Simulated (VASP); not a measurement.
VASP ran on this input.

### KPOINTS
```
Automatic mesh
0
Gamma
6 6 4
0 0 0
```

### INCAR
```
ALGO=Normal
EDIFF=1E-6
EDIFFG=-0.02
ENCUT=400
IBRION=2
ISIF=3
ISMEAR=0
LASPH=.True.
LCHARG=.False.
LMAXMIX=4
LMIXTAU=.True.
LREAL=.False.
LWAVE=.False.
METAGGA=R2SCAN
NELM=100
NSW=60
PREC=Accurate
SIGMA=0.05
SYSTEM=CuCl
```

**POSCAR**
```
CuCl
1
    3.7399580137     0.0000000000     0.0000000000
   -1.8699790069     3.2388990296    -0.0000000000
    0.0000000000    -0.0000000000     6.1161426407
Cu Cl
2 2
Direct
  0.3333330000   0.6666670000   0.0001401883
  0.6666670000   0.3333330000   0.5001401883
  0.3333330000   0.6666670000   0.3748598117
  0.6666670000   0.3333330000   0.8748598117
```

POTCAR, in this order: Cu Cl (PBE.64 set). Program: vasp_std.

### Question
Translate this r2SCAN calculation to the unnamed code.

### Answer
One equivalent input (not run):
Unnamed-code input:
```yaml
crystal:
  lattice:
    - [3.7399580, 0.0000000, 0.0000000]
    - [-1.8699790, 3.2388990, 0.0000000]
    - [0.0000000, 0.0000000, 6.1161426]
  atoms:
    - { symbol: Cu, position: [0.3333330, 0.6666670, 0.0001402] }
    - { symbol: Cu, position: [0.6666670, 0.3333330, 0.5001402] }
    - { symbol: Cl, position: [0.3333330, 0.6666670, 0.3748598] }
    - { symbol: Cl, position: [0.6666670, 0.3333330, 0.8748598] }
kpoints:
  mp_grid: { grid: [6, 6, 4] }
hamiltonian:
  xc: r2scan
  pseudopotentials: { kind: paw }
scf:
  occupations: { method: gaussian, width: 0.05 }
  max_iter: 100
relax:
  max_steps: 60
  f_tol: 0.02
  cell: {}
output: { forces: true, stress: true, eigenvalues: true }
```
The two are equivalent in intent, not identical: each code has its own PAW files, so the cut-off isn't converted (ENCUT is set for VASP's; basis.ecutwfc is left out, and the unnamed code then takes the one that its files recommend); the unnamed code stops its SCF on the density residual and VASP on the energy change (EDIFF).

The structure was generated: CuCl was put into the wurtzite type (P6_3mc), which need not be its known phase. This run relaxes it. Symmetry was kept, so distortions that lower it aren't found. The start is the result of an earlier pass.
